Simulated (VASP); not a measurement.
A 63-atom supercell of SiC (zinc blende) holds V on the Si site with a neighbouring C vacancy in charge state +0. It is relaxed twice, with the total moment held at 1 and at 3 μB. All values below come from HSE06 screened hybrid, VASP's PBE PAW potentials (set 64) (plane waves; VASP 6.6.1). Settings: PREC = Normal, LREAL = Auto, ISYM = 0, EDIFF = 1E-5, 400 eV cut-off, 1×1×1 Γ-centred mesh, Gaussian smearing of 0.050 eV, potentials Si C V_sv.

The supercell is sampled at Γ alone, which is coarse: total energies, pressure and levels can be off, energies of defects by several tenths of an eV.

Problem. Which spin state lies lower, and by how much?

Solution. The state with 3 μB lies lower, by 0.21 eV.

The cell is a supercell with a defect, built from SiC (zinc blende). The cell's shape and the atoms' positions come from PBE relaxations; the HSE06 energies are single points on them.
